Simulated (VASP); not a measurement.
Method: LDA (Ceperley-Alder, Perdew-Zunger), VASP's LDA PAW potentials (set 64) (plane waves; VASP).

A VASP calculation is set up with these files.

KPOINTS:
```
Regular mesh
0
Gamma
  4 6 6
0 0 0
```

File POSCAR:
```
Si
1
    5.4305479493     0.0000000000     0.0000000000
    0.0000000000     3.8667950294     0.0000000000
    0.0000000000     0.0000000000     3.8085467468
Si
4
Direct
  0.9990519518   0.0000000000   0.0000000000
  0.2509480482   0.0000000000   0.5000000000
  0.4990519518   0.5000000000   0.5000000000
  0.7509480482   0.5000000000   0.0000000000
```

File KPOINTS_OPT:
```
k-points along high-symmetry lines
15
Line-mode
Reciprocal
  0.000000   0.000000   0.000000 ! GAMMA
  0.500000   0.500000   0.000000 ! S

  0.000000   0.000000   0.000000 ! GAMMA
  0.000000   0.000000   0.500000 ! Z

  0.000000   0.000000   0.000000 ! GAMMA
  0.500000   0.000000   0.000000 ! X

  0.000000   0.000000   0.000000 ! GAMMA
  0.000000   0.500000   0.000000 ! Y

  0.000000   0.000000   0.000000 ! GAMMA
  0.500000   0.000000   0.500000 ! U

  0.000000   0.000000   0.000000 ! GAMMA
  0.000000   0.500000   0.500000 ! T

  0.500000   0.500000   0.000000 ! S
  0.500000   0.500000   0.500000 ! R

  0.000000   0.000000   0.500000 ! Z
  0.500000   0.500000   0.500000 ! R
```

INCAR:
```
SYSTEM = Si
PREC = Accurate
ENCUT = 400
EDIFF = 1E-6
NELM = 100
ALGO = Normal
LREAL = .FALSE.
LASPH = .TRUE.
ISMEAR = 0
SIGMA = 0.05
LWAVE = .TRUE.
LCHARG = .FALSE.
LORBIT = 11
ISIF = 2
```

POTCAR, in this order: Si (LDA.64 set). Program: vasp_std.

The run wrote:

### OSZICAR
```
       N       E                     dE             d eps       ncg     rms          rms(c)
DAV:   1     0.249353172791E+02    0.24935E+02   -0.51988E+03  1152   0.858E+02
DAV:   2    -0.221270605377E+02   -0.47062E+02   -0.42972E+02  1672   0.133E+02
DAV:   3    -0.243031042139E+02   -0.21760E+01   -0.21449E+01  1472   0.268E+01
DAV:   4    -0.243392559876E+02   -0.36152E-01   -0.36068E-01  1392   0.442E+00
DAV:   5    -0.243402324194E+02   -0.97643E-03   -0.97541E-03  1456   0.612E-01    0.709E+00
DAV:   6    -0.239769155420E+02    0.36332E+00   -0.18517E-01  1312   0.235E+00    0.427E+00
DAV:   7    -0.238115454826E+02    0.16537E+00   -0.35686E-01  1320   0.328E+00    0.307E-01
DAV:   8    -0.238117966206E+02   -0.25114E-03   -0.22210E-02  1348   0.101E+00    0.919E-02
DAV:   9    -0.238117190137E+02    0.77607E-04   -0.78712E-04  1412   0.179E-01    0.804E-02
DAV:  10    -0.238117452522E+02   -0.26238E-04   -0.55693E-05  1364   0.523E-02    0.376E-02
DAV:  11    -0.238117441811E+02    0.10711E-05   -0.26185E-06  1192   0.120E-02    0.422E-03
DAV:  12    -0.238117442373E+02   -0.56204E-07   -0.23268E-07   808   0.357E-03
   1 F= -.23811744E+02 E0= -.23811744E+02  d E =-.860782E-11
       N       E                     dE             ncg
       N       E                     dE             ncg
       N       E                     dE             ncg
```

### OUTCAR
```
------------------------ aborting loop because EDIFF is reached ----------------------------------------
  FORCE on cell =-STRESS in cart. coord.  units (eV):
  Direction    XX          YY          ZZ          XY          YZ          ZX
  --------------------------------------------------------------------------------------
  Total       -0.7676030     -1.1749114     -0.0049654      0.0000000      0.0000000      0.0000000
  in kB      -15.3777634    -23.5375698     -0.0994746      0.0000000      0.0000000      0.0000000
  external PRESSURE =     -13.0049359 kB  Pullay stress =       0.0000000 kB
  volume of cell :       79.97
      direct lattice vectors                 reciprocal lattice vectors
     5.430547949  0.000000000  0.000000000     0.184143480  0.000000000  0.000000000
     0.000000000  3.866795029  0.000000000     0.000000000  0.258612104  0.000000000
     0.000000000  0.000000000  3.808546747     0.000000000  0.000000000  0.262567343
 POSITION                                       TOTAL-FORCE (eV/Angst)
 -----------------------------------------------------------------------------------
      5.42540      0.00000      0.00000        -0.005553      0.000000     -0.000000
      1.36279      0.00000      1.90427         0.005553     -0.000000      0.000000
      2.71013      1.93340      1.90427        -0.005553      0.000000     -0.000000
      4.07806      1.93340      0.00000         0.005553     -0.000000      0.000000
 -----------------------------------------------------------------------------------
    total drift:                                0.000000     -0.000000     -0.000000
  FREE ENERGIE OF THE ION-ELECTRON SYSTEM (eV)
  ---------------------------------------------------
  free  energy   TOTEN  =       -23.8117442373 eV

  energy  without entropy=      -23.8117442373  energy(sigma->0) =      -23.81174424

 total charge

# of ion       s       p       d       tot
------------------------------------------
    1        0.758   0.948   0.000   1.706
    2        0.758   0.948   0.000   1.706
    3        0.758   0.948   0.000   1.706
    4        0.758   0.948   0.000   1.706
--------------------------------------------------
tot          3.032   3.793   0.000   6.825
```
(Selected blocks of OUTCAR.)

The compound is Si in the diamond structure. This cell models a (110) film as strained bulk: the in-plane edges a and b are held stretched, by unequal amounts relative to cubic Si, and the stress along the normal c is close to zero.
